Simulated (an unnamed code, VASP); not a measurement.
# Cross-check of Ru (110) slab (three-index Miller notation) between VASP and the unnamed code, part 2 of 2

Wanted: the spread between two codes on one cell, functional and k mesh. The cell is taken from a series of runs on this material, whose earlier steps may have relaxed, scaled, displaced or heated it; both programs get it as it stands.

VASP 6.6.1 and the unnamed code.

So far: Starting point; VASP: single point, PBE.

### 3. The unnamed code: single point, PBE

Level of this step: the unnamed code beside VASP: Kohn-Sham DFT, plane waves, PBE (unnamed code).

The unnamed code runs on its default PAW (the set named soft_2) files.

The same cell, functional, mesh and smearing now go to the unnamed code, which takes its cutoff from its data sets.

Contents of input.yaml:

```yaml
crystal:
  lattice:
    - [4.70252, 0.0, 0.0]
    - [0.0, 4.28, 0.0]
    - [0.0, 0.0, 27.2175]
  atoms:
    - { symbol: Ru, position: [0.00405, 1.0, 0.278] }
    - { symbol: Ru, position: [0.32928, 0.5, 0.278] }
    - { symbol: Ru, position: [0.50735, 1.0, 0.32462] }
    - { symbol: Ru, position: [0.82598, 0.5, 0.32462] }
    - { symbol: Ru, position: [0.99963, 0.0, 0.37433] }
    - { symbol: Ru, position: [0.3337, 0.5, 0.37433] }
    - { symbol: Ru, position: [0.50054, 0.0, 0.42489] }
    - { symbol: Ru, position: [0.83279, 0.5, 0.42489] }
    - { symbol: Ru, position: [0.9997, 0.0, 0.47499] }
    - { symbol: Ru, position: [0.33363, 0.5, 0.47499] }
    - { symbol: Ru, position: [0.4997, 0.0, 0.52501] }
    - { symbol: Ru, position: [0.83363, 0.5, 0.52501] }
    - { symbol: Ru, position: [0.00054, 0.0, 0.57511] }
    - { symbol: Ru, position: [0.33279, 0.5, 0.57511] }
    - { symbol: Ru, position: [0.49963, 0.0, 0.62567] }
    - { symbol: Ru, position: [0.8337, 0.5, 0.62567] }
    - { symbol: Ru, position: [0.00735, 1.0, 0.67538] }
    - { symbol: Ru, position: [0.32598, 0.5, 0.67538] }
    - { symbol: Ru, position: [0.50405, 1.0, 0.722] }
    - { symbol: Ru, position: [0.82928, 0.5, 0.722] }
kpoints:
  mp_grid: { grid: [8, 8, 1] }
hamiltonian:
  xc: pbe
scf:
  occupations: { method: fermi_dirac, width: 0.1 }
output:
  forces: true
  populations: true
  dos:
    method: { smearing: { sigma: 0.08 } }
    de: 0.1
    projected: { site_lists: { Ru: [Ru] } }
  eigenvalues: true
  write_density: true
  write_potential: true
  volumetric_format: npy
```

On the command line:

```
> dft run input.yaml --threads 6 --pin off --max-ram 102400MiB --backend cuda --events-out ev --progress --plain --runs-dir out
```

Numbers of over 12 decimals in the logs are rounded to 6 here.

Output:

```text
Engine: dft, x86_64-unknown-linux-gnu
Pseudopotentials: kind: paw
Pseudopotential: Ru, paw, valence charge 16, recommended cutoff 420 eV (normal), Ru.paw
Functional definition: PBE
  parameter kappa = 0.804
  parameter beta = 0.066725
  exchange = pbe_x(kappa = kappa, mu = beta*pi^2/3)
  correlation = pbe_c(beta = beta)
concurrent solve slots: 5 of 6 are kept, ahead of what memory takes: no pass of the eigensolver takes more rounds on 5
device memory: the entry about to start is reckoned to put 12.7 GiB on a device that reports 71.7 GiB free
GPU FFT provider: cuFFT
GPU libraries: cuBLAS 13.8.2, cuFFT 12.4.0, cuSOLVER 12.3.4
Crystal: 20 atoms, lattice volume = 547.801 Å³
Basis set: ecut = 420 eV, 10723 PW (Γ), exchange–correlation on 64×60×384 points (8 copies of the dense FFT grid, shifted against one another)
Bands: 192, of which v1, the nominal top of the filled ones, is band 160 counted from 1 (159 counted from 0)
Symmetry: 8 space group operations
Space group: Pbcm (ITA 57), of the structure as read, at distance tolerance 8.2e-5 Å
k-points: 25 of 64
Non-local potential: Ru, projectors of the file, l = 0: 3, l = 1: 2, l = 2: 2, l = 3: 1
PAW form: soft (Blöchl's): semilocal exchange-correlation on the pseudo side does not see the compensation charge
PAW one-centre angular grid: Ru, 590 points (default); XC on 64 Gauss nodes
Initial density: superposition of atomic densities (neutral atoms: chi_scale 0, normalization atom), corrected by the library's trained network
Initial wavefunctions: pseudopotential atomic-orbital guess
GPU buffer pool allocated for 184320 grid points (all kernels)
GPU transforms: local potential and band sums: pruned to the plane-wave sphere, on 32×30×192
Functional: x = pbe(κ = 0.804, μ = 0.219515), c = pbe(β = 0.066725)
SCF iter   1: F=—  HF=-117565.786915 eV  |F-HF|=—  |Δ(HF+E_count)|=         —  Δρ=1.36e-2  dr2=1.28e1  ethr=1.77e-3  ⟨swp⟩=7.0  Hψ=18965  notcnv=0  defer=1
preconditioner: auto → LDOS  [metal: Δε(μ)=0.002 eV  Ē_g=4.403 eV  σ=0.100 eV  W_gap=0.01  n_scr=144 (ndim 8)  ℏωp=20.1 eV  f_vac=0.451  D(μ)=23.10/eV (n_scr^D=188)  β→1.0]
SCF iter   2: F=—  HF=-117565.664457 eV  |F-HF|=—  |Δ(HF+E_count)|=   1.22e-1  Δρ=4.14e-3  dr2=5.24e-1  ethr=1.77e-3  ⟨swp⟩=2.0  Hψ=5623  notcnv=0  defer=5
SCF iter   3: F=—  HF=-117565.661179 eV  |F-HF|=—  |Δ(HF+E_count)|=   3.28e-3  Δρ=1.09e-3  dr2=1.02e-2  ethr=1.64e-4  ⟨swp⟩=2.1  Hψ=5897  notcnv=0  defer=5
SCF iter   4: F=—  HF=-117565.659579 eV  |F-HF|=—  |Δ(HF+E_count)|=   1.60e-3  Δρ=1.88e-4  dr2=2.32e-4  ethr=3.19e-6  ⟨swp⟩=2.9  Hψ=8561  notcnv=0  defer=5
SCF iter   5: F=—  HF=-117565.658560 eV  |F-HF|=—  |Δ(HF+E_count)|=   1.02e-3  Δρ=5.78e-5  dr2=2.40e-5  ethr=7.25e-8  ⟨swp⟩=3.0  Hψ=9877  notcnv=0  defer=5
SCF iter   6: F=—  HF=-117565.660683 eV  |F-HF|=—  |Δ(HF+E_count)|=   2.12e-3  Δρ=1.94e-5  dr2=3.72e-6  ethr=7.50e-9  ⟨swp⟩=2.9  Hψ=8685  notcnv=0  defer=5
SCF iter   7: F=—  HF=-117565.660682 eV  |F-HF|=—  |Δ(HF+E_count)|=   7.82e-7  Δρ=6.20e-6  dr2=2.51e-7  ethr=1.16e-9  ⟨swp⟩=2.6  Hψ=8230  notcnv=0  defer=5
SCF iter   8: F=-117565.660683 eV  HF=-117565.660682 eV  |F-HF|=3.16e-7  |Δ(HF+E_count)|=   6.21e-7  Δρ=2.72e-6  dr2=4.32e-8  ethr=3.13e-11  ⟨swp⟩=15.6  Hψ=46054  notcnv=0
SCF 1 converged in 8 iterations: F = -117565.660683 eV  dr2 = 4.32e-8
  greatest PAW one-centre occupation: 0.999 electrons in one spin orbital (limit 2), on the Ru atom at site 19 (counted from 0), in its partial waves of l = 0
[...]
atom   9  Ru     0.00406967     0.00000000     0.02004942
  atom  10  Ru    -0.00406967    -0.00000000     0.02004942
  atom  11  Ru     0.00406967     0.00000000    -0.02004942
  atom  12  Ru    -0.00406967    -0.00000000    -0.02004942
  atom  13  Ru    -0.00470348     0.00000000    -0.01073573
  atom  14  Ru     0.00470348    -0.00000000    -0.01073573
  atom  15  Ru     0.03885274     0.00000000     0.00469974
  atom  16  Ru    -0.03885274     0.00000000     0.00469974
  atom  17  Ru     0.04713093    -0.00000000    -0.03059807
  atom  18  Ru    -0.04713093     0.00000000    -0.03059807
  atom  19  Ru    -0.02669435    -0.00000000     0.02069760
  atom  20  Ru     0.02669435     0.00000000     0.02069760
  max |Σ_I F_I| component: 1.39e-17 eV/Å
--- Band table (eV; the first three rows and the last of 25) ---
  k-point 0: bands = [... 156 lower, 8.8891, 9.0277, 9.3572, 9.4088, 9.4958, 9.5116, 9.5191, 9.6754, ... 28 higher]
  k-point 1: bands = [... 156 lower, 9.0969, 9.2357, 9.3404, 9.4058, 9.5241, 9.6123, 9.6523, 9.7317, ... 28 higher]
  k-point 2: bands = [... 156 lower, 9.2466, 9.4200, 9.4298, 9.4884, 9.5879, 9.6040, 9.6494, 9.7373, ... 28 higher]
  k-point 24: bands = [... 156 lower, 9.7919, 9.7919, 9.7919, 9.7919, 9.9017, 9.9017, 9.9017, 9.9017, ... 28 higher]
--- Löwdin populations: 20 sites ---
  site symbol       q [e]
     0     Ru     15.9601
     1     Ru     15.9601
     2     Ru     15.9126
     3     Ru     15.9126
     4     Ru     15.8937
     5     Ru     15.8937
     6     Ru     15.8982
     7     Ru     15.8982
     8     Ru     15.9039
     9     Ru     15.9039
    10     Ru     15.9039
    11     Ru     15.9039
    12     Ru     15.8982
    13     Ru     15.8982
    14     Ru     15.8937
    15     Ru     15.8937
    16     Ru     15.9126
    17     Ru     15.9126
    18     Ru     15.9601
    19     Ru     15.9601
  spilling = 0.005393 (of n_electrons = 320.000000)
```

It took 6.5 s on 1 × NVIDIA H100 80GB HBM3 with 6 threads of AMD EPYC 7R13 (Zen 3), shared host; peak memory 1.3 GiB.

The column dr2 measures how far the density is from self-consistency, as an energy; F and HF (Harris–Foulkes) agree once it is small.

### 4. Comparison

Known differences besides the potentials themselves: the data sets hold 320 valence electrons in the unnamed code (on its default PAW (the set named soft_2) files) and 280 in VASP; the cutoff is 420 eV in the unnamed code and 400 eV in VASP. Total energies have different zeros and are not compared.

Forces on 10 of the 20 atoms, those with the largest forces and the largest differences (eV/Å; atoms numbered as in POSCAR):

```csv
atom,"unnamed code x, y, z","VASP x, y, z"
Ru1,"-0.027, 0.000, -0.021","-0.025, 0.000, -0.029"
Ru2,"0.027, 0.000, -0.021","0.025, 0.000, -0.029"
Ru3,"0.047, 0.000, 0.031","0.043, 0.000, 0.028"
Ru4,"-0.047, 0.000, 0.031","-0.043, 0.000, 0.028"
Ru6,"-0.039, 0.000, -0.005","-0.040, 0.000, -0.002"
Ru15,"0.039, 0.000, 0.005","0.040, 0.000, 0.002"
Ru16,"-0.039, 0.000, 0.005","-0.040, 0.000, 0.002"
Ru17,"0.047, 0.000, -0.031","0.043, 0.000, -0.028"
Ru18,"-0.047, 0.000, -0.031","-0.043, 0.000, -0.028"
Ru19,"-0.027, 0.000, 0.021","-0.025, 0.000, 0.029"
```

The forces differ by 2.7 meV/Å r.m.s., which is 13.0 % of the r.m.s. force of 0.020 eV/Å (both taken over all components). Where the cell holds vacuum, a pressure given here is an average over it and none of the material.

### 5. Outcome

```yaml
r_m_s_force_difference_single_point_pbe: 2.7 meV/Å
```

In words: The r.m.s. force difference is 2.7 meV/Å (single point, PBE), within the 12 meV/Å picked in this series as the mark of a large difference. The data sets hold unlike numbers of valence electrons (320 in the unnamed code and 280 in VASP), so part of the differences may come from the potentials. Such differences can come from data sets, numerical settings and the points named under the comparisons, not from the functional's error against experiment.

[Lines on the potential files, build, host, timing and source positions are cut from VASP's logs without a mark.]

[Logs are printed without paths, hosts, clocks, repeated set-up lines and the standing remarks that a program may print on its own settings, such as how far it seeks lower states.]

[Hosts, paths, dates, database ids (printed as entryN), source tags and the programs' standing remarks are cut or masked in the printed files.]

[VASP runs that did not converge can be left out without a line of their own.]
